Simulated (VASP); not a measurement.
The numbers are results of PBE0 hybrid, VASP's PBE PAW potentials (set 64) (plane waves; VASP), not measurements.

A VASP calculation is set up with these files.

### POSCAR
```
MgSe
1
    0.0000000000     2.7243032024     2.7243032024
    2.7243032024     0.0000000000     2.7243032024
    2.7243032024     2.7243032024     0.0000000000
Mg Se
1 1
Direct
  0.0000000000   0.0000000000   0.0000000000
  0.5000000000   0.5000000000   0.5000000000
```

**INCAR**
```
SYSTEM=MgSe
PREC=Accurate; ENCUT=520; LREAL=.FALSE.
LASPH=.TRUE.; ISYM=3
EDIFF=1E-6; NELM=60; ALGO=Normal
LMAXMIX=4
ISMEAR=0; SIGMA=0.05
GGA=PE; LHFCALC=.TRUE.; AEXX=0.25
HFRCUT=-1; PRECFOCK=Fast
ISIF=2
LWAVE=.FALSE.; LCHARG=.FALSE.
```

### KPOINTS
```
Automatic
0
G
 6 6 6
```

POTCAR, in this order: Mg Se (PBE.64 set). Program: vasp_std. Read from the step before: WAVECAR.

The run wrote:

File OSZICAR:
```
       N       E                     dE             d eps       ncg     rms          rms(c)
DAV:   1    -0.929962201711E+01   -0.92996E+01   -0.36321E-01   256   0.462E+00    0.156E+00
DAV:   2    -0.930288319172E+01   -0.32612E-02   -0.66482E-03   344   0.614E-01    0.105E+00
DAV:   3    -0.930225373802E+01    0.62945E-03   -0.22514E-04   312   0.137E-01    0.608E-01
DAV:   4    -0.930198937189E+01    0.26437E-03   -0.11803E-04   272   0.793E-02    0.346E-01
DAV:   5    -0.930189946109E+01    0.89911E-04   -0.51915E-05   304   0.516E-02    0.195E-01
DAV:   6    -0.930186829442E+01    0.31167E-04   -0.15607E-05   304   0.294E-02    0.108E-01
DAV:   7    -0.930185717421E+01    0.11120E-04   -0.46891E-06   304   0.170E-02    0.585E-02
DAV:   8    -0.930185326706E+01    0.39072E-05   -0.16252E-06   256   0.104E-02    0.313E-02
DAV:   9    -0.930185194301E+01    0.13240E-05   -0.60635E-07   136   0.669E-03    0.164E-02
DAV:  10    -0.930185151681E+01    0.42621E-06   -0.24575E-07   144   0.460E-03
   1 F= -.93018515E+01 E0= -.93018515E+01  d E =-.374687E-16
```

**OUTCAR**
```
------------------------ aborting loop because EDIFF is reached ----------------------------------------
  FORCE on cell =-STRESS in cart. coord.  units (eV):
  Direction    XX          YY          ZZ          XY          YZ          ZX
  --------------------------------------------------------------------------------------
  Total        0.0852855      0.0852855      0.0852855      0.0000000     -0.0000000      0.0000000
  in kB        3.3790115      3.3790115      3.3790115      0.0000000     -0.0000000      0.0000000
  external PRESSURE =       3.3790115 kB  Pullay stress =       0.0000000 kB
  volume of cell :       40.44
      direct lattice vectors                 reciprocal lattice vectors
     0.000000000  2.724303202  2.724303202    -0.183533169  0.183533169  0.183533169
     2.724303202  0.000000000  2.724303202     0.183533169 -0.183533169  0.183533169
     2.724303202  2.724303202  0.000000000     0.183533169  0.183533169 -0.183533169
 POSITION                                       TOTAL-FORCE (eV/Angst)
 -----------------------------------------------------------------------------------
      0.00000      0.00000      0.00000        -0.000000     -0.000000     -0.000000
      2.72430      2.72430      2.72430         0.000000      0.000000      0.000000
 -----------------------------------------------------------------------------------
    total drift:                                0.000000      0.000000      0.000000
  FREE ENERGIE OF THE ION-ELECTRON SYSTEM (eV)
  ---------------------------------------------------
  free  energy   TOTEN  =        -9.3018515168 eV

  energy  without entropy=       -9.3018515168  energy(sigma->0) =       -9.30185152

  exchange ACFDT corr.  =         0.00000000  see jH, gK, PRB 81, 115126
```
(Selected blocks of OUTCAR.)

The compound is MgSe in the rock salt structure. This cell is one point of a volume scan, at 0.97 of the reference volume. The cell's shape comes from a PBE relaxation.
